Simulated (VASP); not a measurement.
**What goes wrong when the modes of CoSi are computed with a bad input**

Some phonon runs on CoSi get a fault in the input on purpose. Which of them show, and how? The starting structure is a cell with measured lattice constants from the literature and the atomic positions of a computed structure of the Materials Project.

Method: Kohn-Sham DFT with plane waves and PAW; LDA+U (Co d 3.32 eV), in VASP 6.6.1.

## Step 1: The structure

The structure is cubic, space group P2_13 (No. 198). The conventional cell has a = 4.441 Å, b = 4.441 Å, c = 4.441 Å, α = 90.00°, β = 90.00°, γ = 90.00°. Co has 7 Si at 2.33 to 2.43 Å nearest. Nearest to Si lie 7 Co at 2.33 to 2.43 Å. Farther neighbours are not listed.

Coordinates:

```xyz
8
Lattice="4.4410 0.0000 0.0000 0.0000 4.4410 0.0000 0.0000 0.0000 4.4410" Properties=species:S:1:pos:R:3 pbc="T T T"
Co    0.6480    0.6480    0.6480
Co    1.5725    3.7930    2.8685
Co    2.8685    1.5725    3.7930
Co    3.7930    2.8685    1.5725
Si    3.7458    3.7458    3.7458
Si    2.9157    0.6952    1.5253
Si    1.5253    2.9157    0.6952
Si    0.6952    1.5253    2.9157
```

## Step 2: Reference modes

The cell comes from a relaxation at this level, not shown (79.78 Å³).

INCAR

```
SYSTEM = CoSi
PREC = Accurate
ENCUT = 450
EDIFF = 1E-08
NELM = 100
ISMEAR = 0
SIGMA = 0.05
LREAL = .FALSE.
ALGO = Normal
GGA = CA
NBANDS = 43
ISPIN = 2
MAGMOM = 2 2 2 2 0 0 0 0
LDAU = .TRUE.
LDAUTYPE = 2
LDAUL = 2 -1
LDAUU = 3.32 0
LDAUJ = 0 0
LDAUPRINT = 1
LASPH = .TRUE.
LMAXMIX = 4
LORBIT = 11
LWAVE = .FALSE.
LCHARG = .FALSE.
KPAR = 8
IBRION = 6
NFREE = 2
POTIM = 0.015
NSW = 1
ISIF = 2
```

POSCAR

```
CoSi
1.0
    4.3049472914      0.0000000000      0.0000000000
    0.0000000000      4.3049472914      0.0000000000
    0.0000000000      0.0000000000      4.3049472914
Co Si
4 4
Direct
    0.1453488577      0.1453488577      0.1453488577
    0.3546511423      0.8546511423      0.6453488577
    0.6453488577      0.3546511423      0.8546511423
    0.8546511423      0.6453488577      0.3546511423
    0.8428112300      0.8428112300      0.8428112300
    0.6571887700      0.1571887700      0.3428112300
    0.3428112300      0.6571887700      0.1571887700
    0.1571887700      0.3428112300      0.6571887700
```

KPOINTS

```
Automatic mesh
0
Gamma
6 6 6
0 0 0
```

PAW data sets: Co and Si (LDA family, release 64).

Command:

```
$ mpirun -np 8 vasp_std
```

What it wrote:

```text
[banner, memory and clock lines left out]
running    8 mpi-ranks, on    1 nodes
 distrk:  each k-point on    1 cores,    8 groups
 distr:  one band on    1 cores,    1 groups

 POSCAR found type information on POSCAR CoSi
 POSCAR found :  2 types and       8 ions
|                                                                             |
|           W    W    AA    RRRRR   N    N  II  N    N   GGGG   !!!           |
|           W    W   A  A   R    R  NN   N  II  NN   N  G    G  !!!           |
|           W    W  A    A  R    R  N N  N  II  N N  N  G       !!!           |
|           W WW W  AAAAAA  RRRRR   N  N N  II  N  N N  G  GGG   !            |
|           WW  WW  A    A  R   R   N   NN  II  N   NN  G    G                |
|           W    W  A    A  R    R  N    N  II  N    N   GGGG   !!!           |
|                                                                             |
|     For optimal performance we recommend to set                             |
|       NCORE = 2 up to number-of-cores-per-socket                            |
|     NCORE specifies how many cores store one orbital (NPAR=cpu/NCORE).      |
|     This setting can greatly improve the performance of VASP for DFT.       |
|     The default, NCORE=1 might be grossly inefficient on modern             |
|     multi-core architectures or massively parallel machines. Do your        |
|     Unfortunately you need to use the default for GW and RPA                |
|     calculations (for HF NCORE is supported but not extensively tested      |
|     yet).                                                                   |
|                                                                             |

 LDA part: xc-table for (Slater(with rela. corr.)+CA(PZ))
 , standard interpolation
 POSCAR, INCAR and KPOINTS ok, starting setup
 FFT: planning ... GRIDC
 FFT: planning ... GRID_SOFT
 FFT: planning ... GRID
 WAVECAR not read
 entering main loop
       N       E                     dE             d eps       ncg     rms          rms(c)
DAV:   1     0.352308619868E+03    0.35231E+03   -0.19231E+04  4128   0.128E+03
DAV:   2    -0.209732475460E+02   -0.37328E+03   -0.34625E+03  4139   0.307E+02
DAV:   3    -0.525213771754E+02   -0.31548E+02   -0.29723E+02  4653   0.107E+02
DAV:   4    -0.534437143310E+02   -0.92234E+00   -0.91643E+00  4994   0.177E+01
DAV:   5    -0.534732502797E+02   -0.29536E-01   -0.29522E-01  5119   0.285E+00    0.323E+01
DAV:   6    -0.573295356357E+02   -0.38563E+01   -0.39878E+01  4927   0.968E+01    0.217E+01
DAV:   7    -0.510785538611E+02    0.62510E+01   -0.22724E+01  4749   0.745E+01    0.921E+00
DAV:   8    -0.512013952986E+02   -0.12284E+00   -0.16429E+00  6079   0.888E+00    0.373E+00
DAV:   9    -0.511846436517E+02    0.16752E-01   -0.19484E-01  5356   0.421E+00    0.133E+00
DAV:  10    -0.511866734273E+02   -0.20298E-02   -0.20517E-02  5369   0.124E+00    0.592E-01
DAV:  11    -0.511874089026E+02   -0.73548E-03   -0.36454E-03  5540   0.569E-01    0.211E-01
DAV:  12    -0.511876881895E+02   -0.27929E-03   -0.95707E-04  4760   0.292E-01    0.110E-01
DAV:  13    -0.511877095099E+02   -0.21320E-04   -0.49925E-05  5772   0.531E-02    0.487E-02
DAV:  14    -0.511877100114E+02   -0.50147E-06   -0.14830E-05  4875   0.267E-02    0.193E-02
DAV:  15    -0.511877094059E+02    0.60555E-06   -0.30782E-06  5073   0.150E-02    0.572E-03
DAV:  16    -0.511877095973E+02   -0.19145E-06   -0.61522E-07  4732   0.932E-03    0.312E-03
DAV:  17    -0.511877096476E+02   -0.50308E-07   -0.93604E-08  5186   0.278E-03    0.142E-03
DAV:  18    -0.511877096681E+02   -0.20514E-07   -0.43040E-08  3962   0.226E-03    0.654E-04
DAV:  19    -0.511877096703E+02   -0.22078E-08   -0.13916E-08  2430   0.104E-03
   1 F= -.51187710E+02 E0= -.51187068E+02  d E =-.128340E-02  mag=    -0.0000
[...]
2 F= -.51186155E+02 E0= -.51185522E+02  d E =-.126623E-02  mag=     0.0000
[...]
3 F= -.51186147E+02 E0= -.51185511E+02  d E =-.127163E-02  mag=    -0.0000
[...]
4 F= -.51186242E+02 E0= -.51185612E+02  d E =-.126097E-02  mag=    -0.0000
 Finite differences progress:
  Degree of freedom:   2/  2
  Displacement:        1/  2
  Total:               3/  4
 bond charge predicted
       N       E                     dE             d eps       ncg     rms          rms(c)
DAV:   1    -0.511858650329E+02    0.37740E-03   -0.11746E-01 19264   0.156E+00    0.221E-01
DAV:   2    -0.511887596010E+02   -0.28946E-02   -0.21117E-02 29496   0.218E+00    0.541E-01
DAV:   3    -0.511862832474E+02    0.24764E-02   -0.81666E-03 23773   0.177E+00    0.115E-01
DAV:   4    -0.511862391816E+02    0.44066E-04   -0.66481E-04 23638   0.206E-01    0.547E-02
DAV:   5    -0.511862471051E+02   -0.79235E-05   -0.18045E-04 25236   0.222E-01    0.540E-02
DAV:   6    -0.511862413449E+02    0.57602E-05   -0.16311E-04 23440   0.243E-01    0.427E-02
DAV:   7    -0.511862272825E+02    0.14062E-04   -0.38862E-05 23306   0.120E-01    0.134E-02
DAV:   8    -0.511862279517E+02   -0.66915E-06   -0.48244E-06 23884   0.218E-02    0.431E-03
DAV:   9    -0.511862281974E+02   -0.24569E-06   -0.25050E-06 23476   0.293E-02    0.653E-03
DAV:  10    -0.511862278415E+02    0.35585E-06   -0.98248E-07 24382   0.193E-02    0.140E-03
DAV:  11    -0.511862278420E+02   -0.46794E-09   -0.10415E-07 26650   0.331E-03    0.431E-04
DAV:  12    -0.511862278452E+02   -0.32001E-08   -0.17169E-08 12162   0.126E-03
   5 F= -.51186228E+02 E0= -.51185578E+02  d E =-.129971E-02  mag=     0.0000
 Finite differences progress:
  Degree of freedom:   2/  2
  Displacement:        2/  2
  Total:               4/  4
```

The job ended after 3 min (8 MPI ranks of Intel Xeon 6975P-C (Granite Rapids), shared host; peak memory 6.2 GiB; 19 min of CPU time).

Lines that name or quote the potential files are left out of all logs, and their timing lines are given in words.

(Continued in part 2 of 4.)

[Lines on the potential files, build, host, timing and source positions are cut from VASP's logs without a mark.]

[Logs are printed without paths, hosts, clocks, repeated set-up lines and the standing remarks that a program may print on its own settings, such as how far it seeks lower states.]

[Hosts, paths, dates, database ids (printed as entryN), source tags and the programs' standing remarks are cut or masked in the printed files.]
